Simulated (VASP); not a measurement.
# Cs2Sb (P6/mmm) in VASP: a series of runs

Cs2Sb is run at these levels: PBE; tasks: single point, relaxation of cell and atoms.

Program: VASP 6.6.1. These are calculated values, not measurements. Logs are shortened: lines on timing, memory, paths and dates and some standing lists are left out, and cuts for length are marked.

### Step 1. The cell of the first run

It takes space group P6/mmm (No. 191, hexagonal). The conventional cell has a = 6.387 Å, b = 6.387 Å, c = 3.801 Å, α = 90.00°, β = 90.00°, γ = 120.00°. Cs (site symmetry -6m2) has 5 Cs at 3.69 to 3.80 Å and 6 Sb at 4.15 Å within 4.8 Å. Sb (site symmetry 6/mmm) has 2 Sb at 3.80 Å and 12 Cs at 4.15 Å within 5.0 Å.

### Step 2. Single point, PBE

File INCAR:

```
SYSTEM = Cs2Sb
  ALGO = Normal
  EDIFF = 1E-6
  ENCUT = 520
  GGA = PE
  ISIF = 2
  ISMEAR = 0
  LASPH = .True.
  LCHARG = .False.
  LREAL = .False.
  LWAVE = .False.
  NBANDS = 18
  NELM = 100
  PREC = Accurate
  SIGMA = 0.1
```

File KPOINTS:

```
k-points
0
Gamma
  12 12 12
  0 0 0
```

File POSCAR:

```
Cs2Sb
1.0
    6.3867742509      0.0000000000      0.0000000000
   -3.1933871254      5.5311087495      0.0000000000
    0.0000000000      0.0000000000      3.8006572022
Cs Sb
2 1
Direct
    0.3333333333      0.6666666667      0.0000000000
    0.6666666667      0.3333333333      0.0000000000
    0.0000000000      0.0000000000      0.5000000000
```

Potentials or basis: VASP PAW PBE potentials, release 64 (Cs_sv, Sb).

Started as:

```
> cat potpaw_PBE.64/Cs_sv/POTCAR potpaw_PBE.64/Sb/POTCAR > POTCAR
> mpirun -np 1 vasp_std > vasp.out
```

OUTCAR:

```text
SYSTEM = Cs2Sb
   EDIFF = 1E-6
   ENCUT = 520
   GGA = PE
   ISIF = 2
   ISMEAR = 0
   LASPH = .True.
   LREAL = .False.
   NELM = 100
   PREC = Accurate

 ion  position               nearest neighbor table
   1  0.333  0.667  0.000-
   2  0.667  0.333  0.000-
   3  0.000  0.000  0.500-

  LATTYP: Found a hexagonal cell.
 ALAT       =     6.3867742509
 C/A-ratio  =     0.5950824396

  Lattice vectors:

 A1 = (   6.3867742509,   0.0000000000,   0.0000000000)
 A2 = (  -3.1933871254,   5.5311087495,   0.0000000000)
 A3 = (   0.0000000000,   0.0000000000,   3.8006572022)

Analysis of symmetry for initial positions (statically):
=====================================================================
 Subroutine PRICEL returns:
 Original cell was already a primitive cell.

 Routine SETGRP: Setting up the symmetry group for a
 hexagonal supercell.

 Subroutine GETGRP returns: Found 24 space group operations
 (whereof 24 operations were pure point group operations)
 out of a pool of 24 trial point group operations.

The static configuration has the point symmetry D_6h.

Analysis of symmetry for dynamics (positions and initial velocities):
=====================================================================
 Subroutine PRICEL returns:
 Original cell was already a primitive cell.

 Routine SETGRP: Setting up the symmetry group for a
 hexagonal supercell.

 Subroutine GETGRP returns: Found 24 space group operations
 (whereof 24 operations were pure point group operations)
 out of a pool of 24 trial point group operations.

The dynamic configuration has the point symmetry D_6h.

 Subroutine INISYM returns: Found 24 space group operations
 (whereof 24 operations are pure point group operations),
 and found     1 'primitive' translations

----------------------------------------------------------------------------------------

                                     Primitive cell

  volume of cell :     134.2618

  direct lattice vectors                    reciprocal lattice vectors
     6.386774251  0.000000000  0.000000000     0.156573563  0.090397789  0.000000000
    -3.193387125  5.531108750  0.000000000     0.000000000  0.180795577  0.000000000
     0.000000000  0.000000000  3.800657202     0.000000000  0.000000000  0.263112390

  length of vectors
     6.386774251  6.386774251  3.800657202     0.180795577  0.180795577  0.263112390

  position of ions in fractional coordinates (direct lattice)
     0.333333333  0.666666667  0.000000000
     0.666666667  0.333333333  0.000000000
     0.000000000  0.000000000  0.500000000

  ion indices of the primitive-cell ions
   primitive index   ion index
                 1           1
                 2           2
                 3           3

----------------------------------------------------------------------------------------

 KPOINTS: k-points

Automatic generation of k-mesh.
 Grid dimensions read from file:
 generate k-points for:   12   12   12

 Generating k-lattice:

  Cartesian coordinates                     Fractional coordinates (reciprocal lattice)
     0.013047797  0.007533149  0.000000000     0.083333333  0.000000000  0.000000000
     0.000000000  0.015066298  0.000000000     0.000000000  0.083333333  0.000000000
     0.000000000  0.000000000  0.021926032     0.000000000  0.000000000  0.083333333

  Length of vectors
     0.015066298  0.015066298  0.021926032

  Shift w.r.t. Gamma in fractional coordinates (k-lattice)
     0.000000000  0.000000000  0.000000000

 Subroutine IBZKPT returns following result:
 ===========================================

 Found    133 irreducible k-points:

 Following reciprocal coordinates:
            Coordinates               Weight
  0.000000  0.000000  0.000000      1.000000
  0.083333  0.000000  0.000000      6.000000
  0.166667  0.000000  0.000000      6.000000
  0.250000  0.000000  0.000000      6.000000
  0.333333  0.000000  0.000000      6.000000
  0.416667 -0.000000  0.000000      6.000000
[... 16 lines left out ...]
  0.250000  0.000000  0.083333     12.000000
  0.333333  0.000000  0.083333     12.000000
 [... further k-points ...]
   k-points           NKPTS =    133   k-points in BZ     NKDIM =    133   number of bands    NBANDS=     18
   number of dos      NEDOS =    301   number of ions     NIONS =      3
   total plane-waves  NPLWV =  64512
   dimension x,y,z NGX =    48 NGY =   48 NGZ =   28
   dimension x,y,z NGXF=    96 NGYF=   96 NGZF=   56
   ions per type =               2   1
   NGX,Y,Z   is equivalent  to a cutoff of  12.49, 12.49, 12.25 a.u.
   NGXF,Y,Z  is equivalent  to a cutoff of  24.99, 24.99, 24.50 a.u.
 SYSTEM =  Cs2Sb
   PREC   = accura    normal or accurate (medium, high low for compatibility)
   ISTART =      0    job   : 0-new  1-cont  2-samecut
   ICHARG =      2    charge: 1-file 2-atom 10-const
   ISPIN  =      1    spin polarized calculation?
   LNONCOLLINEAR =      F non collinear calculations
   LSORBIT =      F    spin-orbit coupling
   LASPH  =      T    aspherical Exc in radial PAW
   ENCUT  =  520.0 eV  38.22 Ry    6.18 a.u.  11.88 11.88  7.07*2*pi/ulx,y,z
   NELM   =    100;   NELMIN=  2; NELMDL= -5     # of ELM steps
   EDIFF  = 0.1E-05   stopping-criterion for ELM
   LREAL  =      F    real-space projection
   EDIFFG = 0.1E-04   stopping-criterion for IOM
   NSW    =      0    number of steps for IOM
   IBRION =     -1    ionic relax: 0-MD 1-quasi-New 2-CG
   NFREE  =      0    steps in history (QN), initial steepest desc. (CG)
   ISIF   =      2    stress and relaxation
   ISYM   =      2    0-nonsym 1-usesym 2-fastsym
   POTIM  = 0.5000    time-step for ionic-motion
   TEBEG  =    0.0;   TEEND  =   0.0 temperature during run
   PSTRESS=    0.0 pullay stress
   NELECT =      23.0000    total number of electrons
   NUPDOWN=      -1.0000    fix difference up-down
   EMIN   =  10.00;   EMAX   =-10.00  energy-range for DOS
   EFERMI =   0.00;   METHOD = LEGACY
   ISMEAR =     0;   SIGMA  =   0.10  broadening in eV -4-tet -1-fermi 0-gaus
   EFERMI_NEDOS =   21; number of points for ismear=-14 and -15
   IALGO  =     38    algorithm
   IMIX   =      4    mixing-type and parameters
     AMIX     =   0.40;   BMIX     =  1.00
     AMIX_MAG =   1.60;   BMIX_MAG =  1.00
  volume/ion in A,a.u.               =      44.75       302.01
[... 16 lines left out ...]

 number of electron      23.0000006 magnetization

 Free energy of the ion-electron system (eV)
  ---------------------------------------------------
  ext. energy  EPLUGINS =         0.00000000
  ---------------------------------------------------
  free energy    TOTEN  =        -6.67375842 eV

  energy without entropy =       -6.66144668  energy(sigma->0) =       -6.66760255

 E-fermi :   2.8180     XC(G=0):  -8.2571

 val. band max:        2.8176600716   @ k =   0.2500   0.0833   0.2500
 cond. band min:       2.8235882882   @ k =   0.2500   0.0000   0.2500
 fundamental gap:      0.0059282166
 Fermi energy:         2.8180322558

 k-point     1 :       0.0000    0.0000    0.0000
  band No.  band energies     occupation
      1     -20.0655      2.00000
      2     -19.7449      2.00000
      3      -7.3552      2.00000
      4      -7.3552      2.00000
      5      -6.2462      2.00000
      6      -6.2462      2.00000
[... 10 lines left out ...]
     17       7.0924      0.00000
     18       8.6377      0.00000

 k-point     2 :       0.0833    0.0000    0.0000
  band No.  band energies     occupation
      1     -20.0609      2.00000
      2     -19.7500      2.00000
      3      -7.3652      2.00000
      4      -7.3446      2.00000
      5      -6.2839      2.00000
      6      -6.2325      2.00000
[... 10 lines left out ...]
     17       7.0271      0.00000
     18       8.6155      0.00000

 k-point     3 :       0.1667    0.0000    0.0000
  band No.  band energies     occupation
      1     -20.0474      2.00000
      2     -19.7647      2.00000
      3      -7.3914      2.00000
      4      -7.3183      2.00000
      5      -6.3665      2.00000
      6      -6.1960      2.00000
[... 10 lines left out ...]
     17       6.8416      0.00000
     18       8.5174      0.00000

 k-point     4 :       0.2500    0.0000    0.0000
  band No.  band energies     occupation
      1     -20.0263      2.00000
      2     -19.7875      2.00000
      3      -7.4250      2.00000
      4      -7.2908      2.00000
      5      -6.4417      2.00000
      6      -6.1483      2.00000
[... 10 lines left out ...]
     17       6.6370      0.00000
     18       8.2058      0.00000

 k-point     5 :       0.3333    0.0000    0.0000
  band No.  band energies     occupation
      1     -20.0001      2.00000
      2     -19.8152      2.00000
      3      -7.4563      2.00000
      4      -7.2762      2.00000
      5      -6.4793      2.00000
      6      -6.1040      2.00000
[... 10 lines left out ...]
     17       6.9168      0.00000
     18       7.9368      0.00000

 k-point     6 :       0.4167   -0.0000    0.0000
  band No.  band energies     occupation
      1     -19.9744      2.00000
      2     -19.8422      2.00000
      3      -7.4781      2.00000
      4      -7.2751      2.00000
      5      -6.4841      2.00000
      6      -6.0796      2.00000
[... 10 lines left out ...]
     17       7.3368      0.00000
     18       7.7579      0.00000

 k-point     7 :       0.5000    0.0000    0.0000
  band No.  band energies     occupation
      1     -19.9618      2.00000
      2     -19.8552      2.00000
      3      -7.4858      2.00000
      4      -7.2769      2.00000
      5      -6.4812      2.00000
      6      -6.0676      2.00000
[... 10 lines left out ...]
     17       7.5686      0.00000
     18       7.6955      0.00000

 k-point     8 :       0.0833    0.0833    0.0000
  band No.  band energies     occupation
      1     -20.0518      2.00000
      2     -19.7599      2.00000
      3      -7.3874      2.00000
      4      -7.3215      2.00000
      5      -6.3449      2.00000
      6      -6.2060      2.00000
[... 10 lines left out ...]
     17       6.9248      0.00000
     18       8.5417      0.00000
[... 229 lines left out ...]
     17       6.0163      0.00000
     18       8.4109      0.00000

 k-point    20 :       0.0000    0.0000    0.0833
  band No.  band energies     occupation
      1     -20.0549      2.00000
      2     -19.7350      2.00000
      3      -7.3399      2.00000
      4      -7.3399      2.00000
      5      -6.3042      2.00000
      6      -6.2330      2.00000
[... 10 lines left out ...]
     17       6.8009      0.00000
     18       8.1604      0.00000

 k-point    21 :       0.0833    0.0000    0.0833
  band No.  band energies     occupation
      1     -20.0502      2.00000
      2     -19.7401      2.00000
      3      -7.3498      2.00000
      4      -7.3292      2.00000
      5      -6.3104      2.00000
      6      -6.2561      2.00000
[... 10 lines left out ...]
     17       6.8215      0.00000
     18       8.1295      0.00000

 k-point    22 :       0.1667    0.0000    0.0833
  band No.  band energies     occupation
      1     -20.0368      2.00000
      2     -19.7547      2.00000
      3      -7.3757      2.00000
      4      -7.3025      2.00000
      5      -6.3636      2.00000
      6      -6.2654      2.00000
[... 10 lines left out ...]
     17       6.8017      0.00000
     18       8.0040      0.00000

 k-point    23 :       0.2500    0.0000    0.0833
  band No.  band energies     occupation
      1     -20.0157      2.00000
      2     -19.7774      2.00000
      3      -7.4088      2.00000
      4      -7.2735      2.00000
      5      -6.4307      2.00000
      6      -6.2480      2.00000
[... 10 lines left out ...]
     17       6.6627      0.00000
     18       7.8853      0.00000

 k-point    24 :       0.3333    0.0000    0.0833
  band No.  band energies     occupation
      1     -19.9896      2.00000
      2     -19.8052      2.00000
      3      -7.4398      2.00000
      4      -7.2565      2.00000
      5      -6.4666      2.00000
      6      -6.2225      2.00000
[... 10 lines left out ...]
     17       6.9095      0.00000
     18       7.7894      0.00000

 [... further k-points ...]
[... 5 lines left out ...]
  --------------------------------------------------------------------------------------
  -------------------------------------------------------------------------------------
  Total        0.0068542      0.0068542      0.0117623      0.0000000      0.0000000     -0.0000000
  in kB        0.0817931      0.0817931      0.1403617      0.0000000      0.0000000     -0.0000000
  external PRESSURE =       0.1013160 kB  Pullay stress =       0.0000000 kB

 VOLUME and BASIS-vectors are now :
 -----------------------------------------------------------------------------
  energy-cutoff  :      520.00
  volume of cell :      134.26
      direct lattice vectors                 reciprocal lattice vectors
     6.386774251  0.000000000  0.000000000     0.156573563  0.090397789  0.000000000
    -3.193387125  5.531108750  0.000000000     0.000000000  0.180795577  0.000000000
     0.000000000  0.000000000  3.800657202     0.000000000  0.000000000  0.263112390

 POSITION                                       TOTAL-FORCE (eV/Angst)
 -----------------------------------------------------------------------------------
     -0.00000      3.68741      0.00000        -0.000000     -0.000000      0.000000
      3.19339      1.84370      0.00000         0.000000      0.000000     -0.000000
      0.00000      0.00000      1.90033        -0.000000      0.000000      0.000000
 -----------------------------------------------------------------------------------
    total drift:                               -0.000000      0.000000      0.000000

  FREE ENERGIE OF THE ION-ELECTRON SYSTEM (eV)
  ---------------------------------------------------
  free  energy   TOTEN  =        -6.6737584188 eV

  energy  without entropy=       -6.6614466759  energy(sigma->0) =       -6.66760255
```

Wall time 3.5 min (1 thread of Intel Xeon 6975P-C, shared host); peak memory 0.46 GiB.

Results:

```
Free energy : -6.6738 eV
Pressure    : 0.0 GPa
```

Levels at points of the mesh, in eV from the Fermi level:
```csv
k point,band 9,band 10,band 11,band 12,band 13,band 14,band 15,band 16
"(0.00, 0.00, 0.00)",-7.95,-0.69,-0.69,1.14,2.77,2.83,3.12,4.27
"(0.50, 0.00, 0.00)",-7.64,-1.23,-0.56,1.73,2.51,2.56,2.94,3.49
"(0.00, 0.00, 0.50)",-6.86,-1.89,-0.03,-0.03,1.40,1.40,3.55,3.55
"(0.50, 0.00, 0.50)",-7.01,-1.60,-0.62,0.09,2.23,3.12,3.35,3.47
```

Caveat: spin-orbit coupling is left out, which moves the levels of the heavy elements.

### Step 3. Relaxation of cell and atoms, PBE

This run uses another cell than the first one, of 46.39 Å³/atom, 1.037 times its volume.

File INCAR:

```
SYSTEM = Cs2Sb
ALGO = Normal
EDIFF = 1E-6
EDIFFG = -0.01
ENCUT = 600
GGA = PE
IBRION = 2
ISIF = 3
ISMEAR = 0
LASPH = .True.
LCHARG = .False.
LREAL = .False.
LWAVE = .False.
NELM = 100
NSW = 100
PREC = Accurate
SIGMA = 0.1
```

KPOINTS is that of step 2.

File POSCAR:

```
Cs2Sb
1.0
    6.3446685138      0.0000000000      0.0000000000
   -3.1723342569      5.4946441115      0.0000000000
    0.0000000000      0.0000000000      3.9924508036
Cs Sb
2 1
Direct
    0.3333333333      0.6666666667      0.0000000000
    0.6666666667      0.3333333333      0.0000000000
    0.0000000000      0.0000000000      0.5000000000
```

Potentials or basis: VASP PAW PBE potentials, release 64 (Cs_sv, Sb).

Started as:

```
> cat potpaw_PBE.64/Cs_sv/POTCAR potpaw_PBE.64/Sb/POTCAR > POTCAR
> mpirun -np 1 vasp_std > vasp.out
```

It took 19 min on 1 thread of Intel Xeon 6975P-C, shared host; peak memory 0.57 GiB.

The run converged. Its results:

```
Free energy                            : -6.6738 eV
Relaxed volume                         : 44.79 Å³/atom
Relaxed cell                           : a = 6.389 Å, b = 6.389 Å, c = 3.800 Å, α = 90.00°, β = 90.00°, γ = 120.00°
Space group after relaxing (to 0.05 Å) : P6/mmm (No. 191)
Energy gained by relaxing              : 8.3 meV/atom
Ionic steps                            : 6
Pressure after relaxing                : 0.0 GPa
```

The path:
```
step  energy change (eV)  largest force (eV/Å)  pressure (GPa)  volume (Å³)
   1              0.0000                0.0000           -0.17       139.18
   2             -0.0130                0.0000           -0.17       138.20
   3             -0.0233                0.0000           -0.17       136.62
   4             -0.0238                0.0000           -0.18       136.16
   5             -0.0248                0.0000           -0.02       134.61
   6             -0.0248                0.0000            0.01       134.36
```

Final structure:
```cif
data_structure
_symmetry_space_group_name_H-M 'P 1'
_symmetry_Int_Tables_number 1
_cell_length_a 6.3895
_cell_length_b 6.3895
_cell_length_c 3.8001
_cell_angle_alpha 90.000
_cell_angle_beta 90.000
_cell_angle_gamma 120.000
_cell_volume 134.36
loop_
_atom_site_label
_atom_site_type_symbol
_atom_site_fract_x
_atom_site_fract_y
_atom_site_fract_z
_atom_site_occupancy
Cs1 Cs 0.33333 0.66667 0.00000 1
Cs2 Cs 0.66667 0.33333 0.00000 1
Sb1 Sb 0.00000 0.00000 0.50000 1
```

Levels at points of the mesh, in eV from the Fermi level:
```csv
k point,band 10,band 11,band 12,band 13,band 14,band 15
"(0.00, 0.00, 0.00)",-0.69,-0.69,1.14,2.77,2.83,3.12
"(0.50, 0.00, 0.00)",-1.23,-0.56,1.72,2.51,2.56,2.94
"(0.00, 0.00, 0.50)",-1.89,-0.03,-0.03,1.40,1.40,3.55
"(0.50, 0.00, 0.50)",-1.60,-0.62,0.09,2.23,3.12,3.35
```

Caveat: spin-orbit coupling is left out, which moves the levels of the heavy elements.

### Step 4. Single point, PBE

This run uses another cell than the first one, of 57.05 Å³/atom, 1.275 times its volume.

File INCAR:

```
SYSTEM = Cs2Sb
PREC = Accurate
ENCUT = 520
EDIFF = 1E-7
ISMEAR = 0
SIGMA = 0.1
LREAL = .FALSE.
LASPH = .TRUE.
NELM = 100
ALGO = Normal
ISIF = 2
LWAVE = .FALSE.
LCHARG = .FALSE.
GGA = PE
NBANDS = 18
```

File KPOINTS:

```
regular mesh
0
G
  3 3 4
  0 0 0
```

File POSCAR:

```
Cs2Sb
1.0
    6.7732798500      0.0000000000      0.0000000000
   -3.3866399200      5.8658324100      0.0000000000
    0.0000000000      0.0000000000      4.3076476000
Cs Sb
2 1
Direct
    0.3333333300      0.6666666700      0.0000000000
    0.6666666700      0.3333333300      0.0000000000
    0.0000000000      0.0000000000      0.5000000000
```

Started as:

```
> cat potpaw_PBE.64/Cs_sv/POTCAR potpaw_PBE.64/Sb/POTCAR > POTCAR
> mpirun -np 1 vasp_std > vasp.out
```

It took 34 s on 1 thread of Intel Xeon 6975P-C, shared host; peak memory 0.27 GiB.

Results (log left out):

| Quantity | Value |
| --- | --- |
| Free energy | -6.3195 eV |
| Pressure | -1.6 GPa |

Stress tensor (GPa, compression positive):
```
-1.72  0.00  0.00
 0.00 -1.72  0.00
 0.00  0.00 -1.29
```

Levels at points of the mesh, in eV from the Fermi level:
```
           k point  band 8  band 9  band 10  band 11  band 12  band 13  band 14  band 15  band 16  band 17
(0.00, 0.00, 0.00)   -9.31   -7.55    -0.41    -0.41     0.73     1.70     2.54     2.91     3.70     3.70
(0.00, 0.00, 0.50)   -9.27   -7.07    -1.27     0.06     0.06     1.79     1.79     3.32     3.32     3.61
```

Caveat: the k points lie up to 0.36 Å⁻¹ apart; spin-orbit coupling is left out, which moves the levels of the heavy elements.

### Step 5. Summary

| task | cell | k mesh | cutoff (eV) | gap on the mesh (eV) | pressure (GPa) |
| --- | --- | --- | --- | --- | --- |
| single point | a = 6.387, b = 6.387, c = 3.801 Å, angles 90.0, 90.0, 120.0°, 3 atoms | 12 × 12 × 12 | 520 | none | 0.0 |
| relaxation of cell and atoms | relaxed from a = 6.345, b = 6.345, c = 3.992 Å, angles 90.0, 90.0, 120.0°, 3 atoms | 12 × 12 × 12 | 600 | none | 0.0 |
| single point | a = 6.773, b = 6.773, c = 4.308 Å, angles 90.0, 90.0, 120.0°, 3 atoms | 3 × 3 × 4 | 520 | none | -1.6 |

Alike in all rows: level PBE; potentials or basis VASP PAW PBE potentials, release 64 (Cs_sv, Sb); no spin polarisation; smearing gaussian 0.1 eV.

Caveats: some runs use coarse meshes; spin-orbit coupling is left out, which moves the levels of the heavy elements.

Absolute energies hang on the potentials; compare differences alone.
